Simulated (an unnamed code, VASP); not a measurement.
**Mo (Mo(100)): VASP beside the unnamed code**

Wanted: the spread between two codes on one cell, functional and k mesh.

Main program and level: unnamed code; plane waves, with VASP 6.6.1 beside it; band structure at LDA.

## 1. The starting structure

The cell holds 7 atoms: 7 Mo. Its edges and angles: a = 3.150 Å, b = 3.150 Å, c = 27.450 Å, α = 90.0°, β = 90.0°, γ = 90.0°. Vacuum lies along c.

## 2. The unnamed code: band structure, LDA

The unnamed code runs on its default PAW (the set named soft_2) files.

Levels along a path test the potential and the projectors away from the mesh points.

Contents of input.yaml:

```yaml
crystal:
  lattice:
    - [3.15, 0.0, 0.0]
    - [0.0, 3.15, 0.0]
    - [0.0, 0.0, 27.45]
  atoms:
    - { symbol: Mo, position: [0.0, 0.0, 0.3278688525] }
    - { symbol: Mo, position: [0.5, 0.5, 0.3852459016] }
    - { symbol: Mo, position: [0.0, 0.0, 0.4426229508] }
    - { symbol: Mo, position: [0.5, 0.5, 0.5] }
    - { symbol: Mo, position: [0.0, 0.0, 0.5573770492] }
    - { symbol: Mo, position: [0.5, 0.5, 0.6147540984] }
    - { symbol: Mo, position: [0.0, 0.0, 0.6721311475] }
hamiltonian:
  xc: lda
  pseudopotentials: { kind: paw }
kpoints:
  mp_grid: { grid: [13, 13, 1] }
  band_path:
    path:
      - [0.5, 0.5, 0.0]
      - [0.46154, 0.46154, 0.0]
      - [0.42308, 0.42308, 0.0]
      - [0.34615, 0.34615, 0.0]
      - [0.30769, 0.30769, 0.0]
      - [0.23077, 0.23077, 0.0]
      - [0.19231, 0.19231, 0.0]
      - [0.15385, 0.15385, 0.0]
      - [0.07692, 0.07692, 0.0]
      - [0.03846, 0.03846, 0.0]
      - [0.0, 0.0, 0.0]
      - [0.0, 0.03846, 0.0]
      - [0.0, 0.07692, 0.0]
      - [0.0, 0.15385, 0.0]
      - [0.0, 0.19231, 0.0]
      - [0.0, 0.26923, 0.0]
      - [0.0, 0.30769, 0.0]
      - [0.0, 0.38462, 0.0]
      - [0.0, 0.42308, 0.0]
      - [0.0, 0.46154, 0.0]
      - [0.0, 0.5, 0.0]
      - [0.03846, 0.5, 0.0]
      - [0.11538, 0.5, 0.0]
      - [0.15385, 0.5, 0.0]
      - [0.19231, 0.5, 0.0]
      - [0.26923, 0.5, 0.0]
      - [0.30769, 0.5, 0.0]
      - [0.38462, 0.5, 0.0]
      - [0.42308, 0.5, 0.0]
      - [0.5, 0.5, 0.0]
    npoints: 1
scf:
  occupations: { method: fermi_dirac, width: 0.1 }
  n_extra_bands: 9
efield:
  axis: 3
  dipole_correction: true
  ramp_width: 0.04
output:
  forces: true
  eigenvalues: true
```

Command:

```sh
$ dft run input.yaml --threads 4 --pin off --max-ram 9216MiB --backend cpu --events-out ev --progress --plain --runs-dir out
```

Numbers of over 12 decimals in the logs are rounded to 6 here.

The program printed:

```text
scf.n_extra_bands = 9 over 49 filled bands (N_el = 98.0): the run solves 58 bands
Engine: dft, x86_64-unknown-linux-gnu
Pseudopotentials: kind: paw
Pseudopotential: Mo, paw, valence charge 14, recommended cutoff 420 eV (normal), Mo.paw
Functional definition: SPW92
  exchange = slater_x
  correlation = pw_c
Crystal: 7 atoms, lattice volume = 272.373 Å³
Basis set: ecut = 420 eV, 5379 PW (Γ)
Bands: 58, of which v1, the nominal top of the filled ones, is band 49 counted from 1 (48 counted from 0)
Symmetry: 8 space group operations
k-points: 28 of 169
Non-local potential: Mo, projectors of the file, l = 0: 3, l = 1: 2, l = 2: 2, l = 3: 1
PAW form: soft (Blöchl's): semilocal exchange-correlation on the pseudo side does not see the compensation charge
PAW frozen core: Mo, regenerated for the run's functional, and the local potential with it (the file was generated under x = pbe(κ = 0.804, μ = 0.219515), c = pbe(β = 0.066725))
PAW one-centre angular grid: Mo, 590 points (default); XC on 64 Gauss nodes
Initial density: superposition of atomic densities (neutral atoms: chi_scale 0, normalization atom), corrected by the library's trained network
Initial wavefunctions: pseudopotential atomic-orbital guess
Functional: x = slater, c = lda
SCF iter   1: F=—  HF=-33894.966953 eV  |F-HF|=—  |Δ(HF+E_count)|=         —  Δρ=8.69e-3  dr2=8.68e-1  ethr=1.77e-3  p=0.000 e·Å  D=2.81e-13 V/Å  ΔV_dip=-0.00 eV  dr2_dipole=2.21e-7  V_vac-E_F(+/−)=4.29/4.29 eV  ⟨swp⟩=8.2  Hψ=7725  notcnv=0
efield: sawtooth ramp at fractional position 0.9800 (placed from the atoms, in the widest stretch of the axis that holds none; the zero of the levels goes with the place), width 0.0400; the density the first Hamiltonian is built on has a dipole p = 0.000 e·Å; the dipole correction subtracts the counter field D = 2.81e-13 V/Å, which shifts the + side's vacuum level by -0.00 eV against the − side's; the planar-averaged density in the ramp window peaks in size at 7.0e-6 e/Å³
preconditioner: auto → LDOS  [metal: Δε(μ)=0.004 eV  Ē_g=3.627 eV  σ=0.100 eV  W_gap=0.01  n_scr=64 (ndim 8)  ℏωp=14.6 eV  f_vac=0.527  D(μ)=7.31/eV (n_scr^D=54)  β→1.0]
SCF iter   2: F=—  HF=-33894.937911 eV  |F-HF|=—  |Δ(HF+E_count)|=   2.90e-2  Δρ=4.79e-3  dr2=1.17e-1  ethr=8.86e-4  p=0.000 e·Å  D=1.24e-5 V/Å  ΔV_dip=-0.00 eV  dr2_dipole=3.42e-7  V_vac-E_F(+/−)=4.25/4.25 eV  ⟨swp⟩=2.1  Hψ=2202  notcnv=0
SCF iter   3: F=—  HF=-33894.929809 eV  |F-HF|=—  |Δ(HF+E_count)|=   8.10e-3  Δρ=2.81e-3  dr2=4.63e-2  ethr=1.19e-4  p=0.000 e·Å  D=5.52e-6 V/Å  ΔV_dip=-0.00 eV  dr2_dipole=2.21e-8  V_vac-E_F(+/−)=4.26/4.26 eV  ⟨swp⟩=2.3  Hψ=2483  notcnv=0
SCF iter   4: F=—  HF=-33894.925512 eV  |F-HF|=—  |Δ(HF+E_count)|=   4.30e-3  Δρ=3.42e-4  dr2=5.48e-4  ethr=4.73e-5  p=0.000 e·Å  D=4.03e-6 V/Å  ΔV_dip=-0.00 eV  dr2_dipole=9.91e-9  V_vac-E_F(+/−)=4.26/4.26 eV  ⟨swp⟩=2.0  Hψ=2049  notcnv=0
SCF iter   5: F=—  HF=-33894.925462 eV  |F-HF|=—  |Δ(HF+E_count)|=   4.98e-5  Δρ=1.62e-4  dr2=1.20e-4  ethr=5.59e-7  p=0.000 e·Å  D=2.29e-6 V/Å  ΔV_dip=-0.00 eV  dr2_dipole=8.48e-10  V_vac-E_F(+/−)=4.26/4.26 eV  ⟨swp⟩=3.1  Hψ=2853  notcnv=0
SCF iter   6: F=—  HF=-33894.925475 eV  |F-HF|=—  |Δ(HF+E_count)|=   1.25e-5  Δρ=5.87e-5  dr2=2.43e-5  ethr=1.22e-7  p=0.000 e·Å  D=1.05e-6 V/Å  ΔV_dip=-0.00 eV  dr2_dipole=4.69e-12  V_vac-E_F(+/−)=4.26/4.27 eV  ⟨swp⟩=2.0  Hψ=2112  notcnv=0
SCF iter   7: F=—  HF=-33894.925843 eV  |F-HF|=—  |Δ(HF+E_count)|=   3.68e-4  Δρ=1.28e-5  dr2=1.05e-6  ethr=2.48e-8  p=0.000 e·Å  D=4.45e-7 V/Å  ΔV_dip=-0.00 eV  dr2_dipole=6.28e-11  V_vac-E_F(+/−)=4.27/4.27 eV  ⟨swp⟩=2.1  Hψ=2109  notcnv=0
SCF iter   8: F=—  HF=-33894.925843 eV  |F-HF|=—  |Δ(HF+E_count)|=   5.05e-7  Δρ=5.05e-6  dr2=3.43e-7  ethr=1.07e-9  p=0.000 e·Å  D=1.85e-7 V/Å  ΔV_dip=-0.00 eV  dr2_dipole=3.33e-13  V_vac-E_F(+/−)=4.27/4.27 eV  ⟨swp⟩=3.4  Hψ=3184  notcnv=0
SCF iter   9: F=-33894.925843 eV  HF=-33894.925843 eV  |F-HF|=1.78e-9  |Δ(HF+E_count)|=   9.64e-8  Δρ=1.90e-6  dr2=2.53e-8  ethr=1.02e-10  p=0.000 e·Å  D=7.03e-8 V/Å  ΔV_dip=-0.00 eV  dr2_dipole=1.48e-14  V_vac-E_F(+/−)=4.27/4.27 eV  ⟨swp⟩=6.5  Hψ=7673  notcnv=0
SCF 1 converged in 9 iterations: F = -33894.925843 eV  dr2 = 2.53e-8
  greatest PAW one-centre occupation: 0.999 electrons in one spin orbital (limit 2), on the Mo atom at site 5 (counted from 0), in its partial waves of l = 0
NSCF: frozen V_eff on 30 k-points
efield: sawtooth ramp at fractional position 0.9800 (kept from the solve that this one continues, or follows in the run), width 0.0400; the density the first Hamiltonian is built on has a dipole p = 0.000 e·Å; the dipole correction subtracts the counter field D = 7.03e-8 V/Å, which shifts the + side's vacuum level by -0.00 eV against the − side's; the planar-averaged density in the ramp window peaks in size at 5.3e-7 e/Å³
SCF converged after 9 iterations
Free energy (F): -33894.925843 eV
Harris-Foulkes:  -33894.925843 eV  (|F-HF|=1.78e-9)
Internal energy: -33894.683231 eV  (E = F + TS)
E sigma→0 (E₀):  -33894.804537 eV
Entropy (-TS):   -0.242612 eV (-34.659 meV/atom)
Fermi energy:    5.853888 eV
Dipole field:    D = 0.000000 V/Å  (p = 0.000000 e·Å, saw-weighted, corrected)
Work function:   Φ+ = 4.2695 eV   Φ− = 4.2695 eV
Levels:          The Fermi level and band energies are counted from a zero that moves with the ramp; work functions are not
--- Per-component energies (eV) ---
  E_band       = -1850.029104
  E_kinetic    = 3076.888737
  E_local      = -149698.980313  (includes V_loc(G=0)·N_el)
  E_nonlocal   = 1037.762706
  E_hartree    = 73178.209409
  E_xc         = -1268.706186
  E_vxc        = -1589.836705  (∫ρ·V_xc dr)
  E_paw        = -21625.993686  (= ΣΔE_a)
  E_vpaw       = -1032.316027  (= ΣTr[D̂ρ^β])
  E_aug_tail   = 0.000210  (compensation charges beyond the density's cutoff)
  E_efield     = 0.000000  (sawtooth field / dipole correction)
  E_vefield    = 0.000000  (∫n·V_field dr)
  E_ewald      = 61402.826179
  E_core_change = 3.309714  (= ΣΔE_core)
  E_smearing   = -0.242612  (= −TS)
  E_closure    = 0.000000  (closes the sum)
  Σ components = -33894.925843   (vs F -33894.925843, Δ=0.00e0)
--- Forces (eV/Å), atoms counted from 1 ---
  atom   1  Mo    -0.00000000     0.00000000     2.08305012
  atom   2  Mo    -0.00000000     0.00000000    -1.23404762
  atom   3  Mo    -0.00000000     0.00000000    -0.21236737
  atom   4  Mo    -0.00000000     0.00000000    -0.00000008
  atom   5  Mo     0.00000000     0.00000000     0.21236748
  atom   6  Mo     0.00000000     0.00000000     1.23404746
  atom   7  Mo     0.00000000     0.00000000    -2.08305040
  max |Σ_I F_I| component: 4.16e-7 eV/Å
--- Band table (eV; the first three rows and the last of 28) ---
  k-point 0: bands = [... 45 lower, 5.1010, 5.1010, 5.2832, 5.7296, 5.7296, 5.7702, 5.7752, 6.1398, ... 5 higher]
  k-point 1: bands = [... 45 lower, 5.1914, 5.2039, 5.4777, 5.5195, 5.5717, 5.7739, 6.1414, 6.2809, ... 5 higher]
  k-point 2: bands = [... 45 lower, 5.1452, 5.2102, 5.4135, 5.5041, 5.8456, 5.9702, 6.3376, 6.5052, ... 5 higher]
  k-point 27: bands = [... 45 lower, 5.9016, 5.9209, 7.3349, 7.3470, 7.6451, 7.6518, 7.7005, 7.7241, ... 5 higher]
```

Elapsed: 17 s, on 4 threads of Intel Xeon Platinum 8488C (Sapphire Rapids), shared host; peak memory 0.84 GiB.

(Continued in part 2 of 2.)

[Lines on the potential files, build, host, timing and source positions are cut from VASP's logs without a mark.]

[Logs are printed without paths, hosts, clocks, repeated set-up lines and the standing remarks that a program may print on its own settings, such as how far it seeks lower states.]

[Hosts, paths, dates, database ids (printed as entryN), source tags and the programs' standing remarks are cut or masked in the printed files.]
